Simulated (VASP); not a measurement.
VASP input:

File KPOINTS:
```
Automatic mesh
0
Gamma
5 5 5
0 0 0
```

**INCAR**
```
SYSTEM = CsCl
PREC = Accurate
ENCUT = 400
EDIFF = 1E-6
NELM = 100
ALGO = Normal
LREAL = .FALSE.
LASPH = .TRUE.
ISMEAR = 0
SIGMA = 0.05
GGA = PE
LMAXMIX = 4
LWAVE = .FALSE.
LCHARG = .FALSE.
ISIF = 2
IBRON = 2
NSW = 10
POTIM = 0.5
ISYM = 0
```

File POSCAR:
```
CsCl
1
    4.1200000000     0.0000000000     0.0000000000
    0.0000000000     4.1200000000     0.0000000000
    0.0000000000     0.0000000000     4.1200000000
Cs Cl
1 1
Direct
  0.0291262136   0.0121359223   0.0000000000
  0.5000000000   0.5000000000   0.5000000000
```

POTCAR, in this order: Cs_sv Cl (PBE.64 set). Program: vasp_std.

The resulting files:

### standard output
```
...
DAV:  10    -0.651827159252E+01   -0.15449E-03   -0.27931E-04  1876   0.143E-01    0.196E-02
DAV:  11    -0.651828896926E+01   -0.17377E-04   -0.33836E-05  1884   0.434E-02    0.581E-03
DAV:  12    -0.651828877892E+01    0.19034E-06   -0.84569E-06  1924   0.186E-02
      1 T=     0. E= -.65182885E+01 F= -.65182888E+01 E0= -.65182888E+01  EK= 0.23484E-06 SP= 0.00E+00 SK= 0.00E+00
 bond charge predicted
       N       E                     dE             d eps       ncg     rms          rms(c)
DAV:   1    -0.651828991339E+01   -0.94413E-06   -0.48467E-07  1168   0.509E-03    0.124E-03
DAV:   2    -0.651828990958E+01    0.38069E-08   -0.16998E-07  1020   0.262E-03
      2 T=     0. E= -.65182884E+01 F= -.65182899E+01 E0= -.65182899E+01  EK= 0.15516E-05 SP= 0.00E+00 SK= 0.00E+00
 bond charge predicted
 prediction of wavefunctions
       N       E                     dE             d eps       ncg     rms          rms(c)
DAV:   1    -0.651829242398E+01   -0.25106E-05   -0.63665E-07  1112   0.578E-03    0.385E-04
DAV:   2    -0.651829244821E+01   -0.24226E-07   -0.67527E-08  1004   0.199E-03
      3 T=     0. E= -.65182884E+01 F= -.65182924E+01 E0= -.65182924E+01  EK= 0.40278E-05 SP= 0.00E+00 SK= 0.00E+00
 bond charge predicted
 prediction of wavefunctions
       N       E                     dE             d eps       ncg     rms          rms(c)
DAV:   1    -0.651829609582E+01   -0.36718E-05   -0.13695E-06  1392   0.641E-03    0.407E-04
DAV:   2    -0.651829609919E+01   -0.33708E-08   -0.44064E-08   948   0.155E-03
      4 T=     0. E= -.65182884E+01 F= -.65182961E+01 E0= -.65182961E+01  EK= 0.76664E-05 SP= 0.00E+00 SK= 0.00E+00
 bond charge predicted
 prediction of wavefunctions
       N       E                     dE             d eps       ncg     rms          rms(c)
DAV:   1    -0.651830090542E+01   -0.48096E-05   -0.21991E-06  1416   0.825E-03    0.415E-04
DAV:   2    -0.651830091088E+01   -0.54689E-08   -0.58222E-08   924   0.176E-03
      5 T=     0. E= -.65182884E+01 F= -.65183009E+01 E0= -.65183009E+01  EK= 0.12473E-04 SP= 0.00E+00 SK= 0.00E+00
 bond charge predicted
 prediction of wavefunctions
       N       E                     dE             d eps       ncg     rms          rms(c)
DAV:   1    -0.651830687760E+01   -0.59722E-05   -0.33610E-06  1416   0.102E-02    0.458E-04
DAV:   2    -0.651830688583E+01   -0.82247E-08   -0.89672E-08   912   0.217E-03
      6 T=     0. E= -.65182884E+01 F= -.65183069E+01 E0= -.65183069E+01  EK= 0.18442E-04 SP= 0.00E+00 SK= 0.00E+00
 bond charge predicted
 prediction of wavefunctions
       N       E                     dE             d eps       ncg     rms          rms(c)
DAV:   1    -0.651831401007E+01   -0.71325E-05   -0.48043E-06  1504   0.122E-02    0.517E-04
DAV:   2    -0.651831402174E+01   -0.11669E-07   -0.12778E-07   904   0.259E-03
      7 T=     0. E= -.65182885E+01 F= -.65183140E+01 E0= -.65183140E+01  EK= 0.25570E-04 SP= 0.00E+00 SK= 0.00E+00
 bond charge predicted
 prediction of wavefunctions
       N       E                     dE             d eps       ncg     rms          rms(c)
DAV:   1    -0.651832230054E+01   -0.82905E-05   -0.64948E-06  1544   0.142E-02    0.578E-04
DAV:   2    -0.651832231634E+01   -0.15807E-07   -0.17225E-07   896   0.300E-03
      8 T=     0. E= -.65182885E+01 F= -.65183223E+01 E0= -.65183223E+01  EK= 0.33853E-04 SP= 0.00E+00 SK= 0.00E+00
 bond charge predicted
 prediction of wavefunctions
       N       E                     dE             d eps       ncg     rms          rms(c)
DAV:   1    -0.651833174618E+01   -0.94456E-05   -0.84388E-06  1556   0.162E-02    0.641E-04
DAV:   2    -0.651833176672E+01   -0.20545E-07   -0.22333E-07   884   0.342E-03
      9 T=     0. E= -.65182885E+01 F= -.65183318E+01 E0= -.65183318E+01  EK= 0.43289E-04 SP= 0.00E+00 SK= 0.00E+00
 bond charge predicted
 prediction of wavefunctions
       N       E                     dE             d eps       ncg     rms          rms(c)
DAV:   1    -0.651834234374E+01   -0.10598E-04   -0.10634E-05  1596   0.182E-02    0.704E-04
DAV:   2    -0.651834236963E+01   -0.25882E-07   -0.28096E-07   884   0.384E-03
     10 T=     0. E= -.65182885E+01 F= -.65183424E+01 E0= -.65183424E+01  EK= 0.53874E-04 SP= 0.00E+00 SK= 0.00E+00
 bond charge predicted
 prediction of wavefunctions
 wavefunctions rotated
```

OUTCAR:
```
------------------------ aborting loop because EDIFF is reached ----------------------------------------
  FORCE on cell =-STRESS in cart. coord.  units (eV):
  Direction    XX          YY          ZZ          XY          YZ          ZX
  --------------------------------------------------------------------------------------
  Total        0.4969226      0.5098186      0.5124036      0.0283880      0.0000010      0.0000021
  in kB       11.3843356     11.6797790     11.7390012      0.6503610      0.0000237      0.0000472
  external PRESSURE =      11.6010386 kB  Pullay stress =       0.0000000 kB
  kinetic pressure (ideal gas correction) =      0.00 kB
  total pressure  =     11.60 kB
  Total+kin.    11.386      11.680      11.739       0.651       0.000       0.000
  volume of cell :       69.93
      direct lattice vectors                 reciprocal lattice vectors
     4.120000000  0.000000000  0.000000000     0.242718447  0.000000000  0.000000000
     0.000000000  4.120000000  0.000000000     0.000000000  0.242718447  0.000000000
     0.000000000  0.000000000  4.120000000     0.000000000  0.000000000  0.242718447
 POSITION                                       TOTAL-FORCE (eV/Angst)
 -----------------------------------------------------------------------------------
      0.11991      0.04996      0.00000        -0.106689     -0.046149     -0.000004
      2.06034      2.06014      2.06000         0.106227      0.045778      0.000005
 -----------------------------------------------------------------------------------
    total drift:                               -0.000461     -0.000371      0.000001
  FREE ENERGIE OF THE ION-ELECTRON SYSTEM (eV)
  ---------------------------------------------------
  free  energy   TOTEN  =        -6.5183423696 eV

  energy  without entropy=       -6.5183423696  energy(sigma->0) =       -6.51834237
  ENERGY OF THE ELECTRON-ION-THERMOSTAT SYSTEM (eV)
  ---------------------------------------------------
% ion-electron   TOTEN  =        -6.518342  see above
  kinetic energy EKIN   =         0.000054
  kin. lattice  EKIN_LAT=         0.000000  (temperature    0.42 K)
  nose potential ES     =         0.000000
  nose kinetic   EPS    =         0.000000
  ---------------------------------------------------
  total energy   ETOTAL =        -6.518288 eV
```
(Selected blocks of OUTCAR.)

**Question.** The run ends quietly. Is anything wrong with it?

**Answer.** The cause: IBRION is misspelt, so VASP ignores the line and takes its default. The run ends without an error. Against the sound run, the energy per atom (σ→0) increases by 0.004 eV/atom; the pressure increases by 0.08 GPa; the largest force goes up by 0.115 eV/Å. To mend it, set IBRION = 2, set NSW = 40, set EDIFFG = -0.01, remove IBRON, remove POTIM, remove ISYM.

The mended run (PBE GGA, plane waves, VASP's PBE PAW potentials (set 64)) converges, and its OSZICAR ends with
```
   5 F= -.65257704E+01 E0= -.65257704E+01  d E =-.748158E-02
```

The compound is CsCl in the CsCl type structure. The cell was not relaxed at this level, atoms are displaced from their ideal sites.
